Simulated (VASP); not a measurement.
Method: PBEsol GGA, VASP's PBE PAW potentials (set 64) (plane waves; VASP).

A VASP calculation is set up with these files.

### INCAR
```
SYSTEM  =  SnO2
PREC  =  Accurate; ENCUT  =  620; LREAL  =  F
LASPH  =  T
EDIFF  =  1E-6; NELM  =  100; ALGO  =  Normal
LMAXMIX  =  4
ISMEAR  =  0; SIGMA  =  0.05
GGA  =  PS
IBRION  =  2; NSW  =  40; ISIF  =  4
EDIFFG  =  -0.005
LWAVE  =  F; LCHARG  =  F
```

### KPOINTS
```
Automatic mesh
0
G
5 5 8
```

**POSCAR**
```
SnO2
1
    4.6225508953     0.0000000000     0.0000000000
    0.0000000000     4.6225508953     0.0000000000
    0.0000000000     0.0000000000     3.1201494799
Sn O
2 4
Direct
  0.0000000000   0.0000000000   0.0000000000
  0.5000000000   0.5000000000   0.5000000000
  0.3063833544   0.3063833544   0.0000000000
  0.8063833544   0.1936166456   0.5000000000
  0.1936166456   0.8063833544   0.5000000000
  0.6936166456   0.6936166456   0.0000000000
```

POTCAR, in this order: Sn_d O (PBE.64 set). Program: vasp_std.

What VASP printed:

File OUTCAR:
```
 ion  position               nearest neighbor table
   1  0.000  0.000  0.000-   3 2.00   6 2.00   5 2.01   4 2.01   4 2.01   5 2.01   2 3.62   2 3.62
                             2 3.62   2 3.62   2 3.62   2 3.62   2 3.62   2 3.62
   2  0.500  0.500  0.500-   4 2.00   5 2.00   3 2.01   6 2.01   3 2.01   6 2.01   1 3.62   1 3.62
                             1 3.62   1 3.62   1 3.62   1 3.62   1 3.62   1 3.62
   3  0.306  0.306  0.000-   1 2.00   2 2.01   2 2.01
   4  0.806  0.194  0.500-   2 2.00   1 2.01   1 2.01
   5  0.194  0.806  0.500-   2 2.00   1 2.01   1 2.01
   6  0.694  0.694  0.000-   1 2.00   2 2.01   2 2.01
  LATTYP: Found a simple tetragonal cell.
 ALAT       =     4.6225508953
 C/A-ratio  =     0.6749843432
 Subroutine PRICEL returns:
 Original cell was already a primitive cell.
 Subroutine GETGRP returns: Found 16 space group operations
The static configuration has the point symmetry D_2h.
 The point group associated with its full space group is D_4h.
The dynamic configuration has the point symmetry D_2h.
 Subroutine INISYM returns: Found 16 space group operations
 Subroutine IBZKPT returns following result:
 Found     30 irreducible k-points:

 Following reciprocal coordinates:
            Coordinates               Weight
  0.000000  0.000000  0.000000      1.000000
  0.200000  0.000000  0.000000      4.000000
  0.400000  0.000000  0.000000      4.000000
  0.200000  0.200000  0.000000      4.000000
  0.400000  0.200000  0.000000      8.000000
  0.400000  0.400000  0.000000      4.000000
  0.000000  0.000000  0.125000      2.000000
  0.200000  0.000000  0.125000      8.000000
  0.400000  0.000000  0.125000      8.000000
  0.200000  0.200000  0.125000      8.000000
  0.400000  0.200000  0.125000     16.000000
  0.400000  0.400000  0.125000      8.000000
  0.000000  0.000000  0.250000      2.000000
  0.200000  0.000000  0.250000      8.000000
  0.400000  0.000000  0.250000      8.000000
  0.200000  0.200000  0.250000      8.000000
...
```

OSZICAR:
```
       N       E                     dE             d eps       ncg     rms          rms(c)
DAV:   1     0.705196782975E+03    0.70520E+03   -0.29235E+04  1984   0.299E+03
DAV:   2     0.689692264386E+02   -0.63623E+03   -0.61343E+03  2014   0.745E+02
DAV:   3    -0.391364565965E+02   -0.10811E+03   -0.10674E+03  2084   0.245E+02
DAV:   4    -0.447954780432E+02   -0.56590E+01   -0.56290E+01  2247   0.606E+01
DAV:   5    -0.449582334310E+02   -0.16276E+00   -0.16270E+00  2284   0.107E+01    0.159E+01
DAV:   6    -0.392172296638E+02    0.57410E+01   -0.21141E+01  3021   0.691E+01    0.632E+00
DAV:   7    -0.392826075927E+02   -0.65378E-01   -0.19348E+00  2070   0.853E+00    0.340E+00
DAV:   8    -0.392409733613E+02    0.41634E-01   -0.22747E-01  2702   0.584E+00    0.665E-01
DAV:   9    -0.392293589538E+02    0.11614E-01   -0.65381E-02  2963   0.438E+00    0.168E-01
DAV:  10    -0.392296359020E+02   -0.27695E-03   -0.40580E-03  2142   0.510E-01    0.718E-02
DAV:  11    -0.392296790564E+02   -0.43154E-04   -0.37777E-04  2745   0.145E-01    0.161E-02
DAV:  12    -0.392296811251E+02   -0.20687E-05   -0.27119E-05  2663   0.516E-02    0.112E-02
DAV:  13    -0.392296787662E+02    0.23589E-05   -0.15600E-05  2405   0.636E-02    0.301E-03
DAV:  14    -0.392296785731E+02    0.19309E-06   -0.12854E-06  1389   0.170E-02
   1 F= -.39229679E+02 E0= -.39229679E+02  d E =-.392297E+02
       N       E                     dE             d eps       ncg     rms          rms(c)
DAV:   1    -0.392927306659E+02   -0.63052E-01   -0.13425E+01  1900   0.259E+01    0.194E+00
DAV:   2    -0.392826540509E+02    0.10077E-01   -0.66789E-01  2289   0.731E+00    0.108E+00
DAV:   3    -0.392442073971E+02    0.38447E-01   -0.45471E-02  2751   0.279E+00    0.296E-01
DAV:   4    -0.392436208446E+02    0.58655E-03   -0.17952E-02  2603   0.106E+00    0.963E-02
DAV:   5    -0.392435264794E+02    0.94365E-04   -0.15456E-03  2100   0.371E-01    0.391E-02
DAV:   6    -0.392435257798E+02    0.69963E-06   -0.15018E-04  2841   0.164E-01    0.152E-02
DAV:   7    -0.392435241307E+02    0.16491E-05   -0.17137E-05  2407   0.459E-02    0.773E-03
DAV:   8    -0.392435247086E+02   -0.57785E-06   -0.25745E-06  1866   0.134E-02
   2 F= -.39243525E+02 E0= -.39243525E+02  d E =-.138461E-01
       N       E                     dE             d eps       ncg     rms          rms(c)
DAV:   1    -0.392565674256E+02   -0.13043E-01   -0.17945E+00  1900   0.943E+00    0.706E-01
DAV:   2    -0.392554659962E+02    0.11014E-02   -0.89314E-02  2297   0.272E+00    0.393E-01
DAV:   3    -0.392503908789E+02    0.50751E-02   -0.59425E-03  2696   0.104E+00    0.105E-01
DAV:   4    -0.392503384297E+02    0.52449E-04   -0.24225E-03  2540   0.387E-01    0.336E-02
DAV:   5    -0.392503271466E+02    0.11283E-04   -0.23122E-04  2149   0.144E-01    0.122E-02
DAV:   6    -0.392503256998E+02    0.14467E-05   -0.22013E-05  2653   0.549E-02    0.440E-03
DAV:   7    -0.392503260304E+02   -0.33060E-06   -0.17087E-06  1519   0.138E-02
   3 F= -.39250326E+02 E0= -.39250326E+02  d E =-.206475E-01
       N       E                     dE             d eps       ncg     rms          rms(c)
DAV:   1    -0.392544575124E+02   -0.41318E-02   -0.34889E-01  1867   0.428E+00    0.356E-01
DAV:   2    -0.392529512842E+02    0.15062E-02   -0.77660E-03  2739   0.960E-01    0.210E-01
DAV:   3    -0.392519180066E+02    0.10333E-02   -0.10284E-03  2907   0.465E-01    0.251E-02
DAV:   4    -0.392519326722E+02   -0.14666E-04   -0.25397E-04  2133   0.120E-01    0.127E-02
DAV:   5    -0.392519327159E+02   -0.43715E-07   -0.65631E-06  2168   0.268E-02
   4 F= -.39251933E+02 E0= -.39251933E+02  d E =-.160669E-02
       N       E                     dE             d eps       ncg     rms          rms(c)
DAV:   1    -0.392527770763E+02   -0.84440E-03   -0.94072E-02  1867   0.222E+00    0.184E-01
DAV:   2    -0.392523698153E+02    0.40726E-03   -0.20758E-03  2763   0.500E-01    0.108E-01
DAV:   3    -0.392520921220E+02    0.27769E-03   -0.27708E-04  2921   0.244E-01    0.130E-02
DAV:   4    -0.392520962987E+02   -0.41766E-05   -0.69037E-05  2134   0.622E-02    0.667E-03
DAV:   5    -0.392520963480E+02   -0.49334E-07   -0.15639E-06  1611   0.142E-02
   5 F= -.39252096E+02 E0= -.39252096E+02  d E =-.177032E-02
       N       E                     dE             d eps       ncg     rms          rms(c)
DAV:   1    -0.392521115946E+02   -0.15296E-04   -0.15191E-03  1860   0.282E-01    0.235E-02
DAV:   2    -0.392521054878E+02    0.61068E-05   -0.35076E-05  2700   0.657E-02    0.139E-02
DAV:   3    -0.392521009940E+02    0.44938E-05   -0.35956E-06  1976   0.310E-02    0.171E-03
DAV:   4    -0.392521010867E+02   -0.92657E-07   -0.18011E-06  1318   0.993E-03
   6 F= -.39252101E+02 E0= -.39252101E+02  d E =-.177506E-02
```

OUTCAR:
```
------------------------ aborting loop because EDIFF is reached ----------------------------------------
  FORCE on cell =-STRESS in cart. coord.  units (eV):
  Direction    XX          YY          ZZ          XY          YZ          ZX
  --------------------------------------------------------------------------------------
  Total        9.2388359      9.2388359      9.2498859      0.0000000      0.0000000      0.0000000
  in kB      222.0184333    222.0184333    222.2839748      0.0000000      0.0000000      0.0000000
  external PRESSURE =     222.1069471 kB  Pullay stress =       0.0000000 kB
  volume of cell :       66.67
      direct lattice vectors                 reciprocal lattice vectors
     4.592368387 -0.000000000  0.000000000     0.217752566 -0.000000000  0.000000000
     0.000000000  4.592368387  0.000000000     0.000000000  0.217752566  0.000000000
     0.000000000  0.000000000  3.161297489     0.000000000  0.000000000  0.316325814
 POSITION                                       TOTAL-FORCE (eV/Angst)
 -----------------------------------------------------------------------------------
      0.00000      0.00000      0.00000        -0.000000      0.000000      0.000000
      2.29618      2.29618      1.58065        -0.000000      0.000000      0.000000
      1.40233      1.40233      0.00000        -0.002302     -0.002302     -0.000000
      3.69852      0.89385      1.58065        -0.002302      0.002302      0.000000
      0.89385      3.69852      1.58065         0.002302     -0.002302      0.000000
      3.19003      3.19003      0.00000         0.002302      0.002302      0.000000
 -----------------------------------------------------------------------------------
    total drift:                                0.000000     -0.000000     -0.000000
  FREE ENERGIE OF THE ION-ELECTRON SYSTEM (eV)
  ---------------------------------------------------
  free  energy   TOTEN  =       -39.2521010867 eV

  energy  without entropy=      -39.2521010867  energy(sigma->0) =      -39.25210109

 reached required accuracy - stopping structural energy minimisation
```
(Selected blocks of OUTCAR.)

CONTCAR:
```
SnO2
   1.00000000000000
     4.5923683869195733   -0.0000000000000000    0.0000000000000000
     0.0000000000000000    4.5923683869195733    0.0000000000000000
     0.0000000000000000    0.0000000000000000    3.1612974891312149
  Sn              O
     2     4
Direct
     0.0000000000000000    0.0000000000000000    0.0000000000000000
     0.5000000000000000    0.5000000000000000    0.5000000000000000
     0.3053617108958308    0.3053617108958308    0.0000000000000000
     0.8053617108958306    0.1946382891041693    0.5000000000000000
     0.1946382891041693    0.8053617108958306    0.5000000000000000
     0.6946382891041694    0.6946382891041694    0.0000000000000000
```

The compound is SnO2 in the rutile structure. This cell is one point of a volume scan, at 0.91 of the reference volume. Symmetry was kept, so distortions that lower it aren't found.
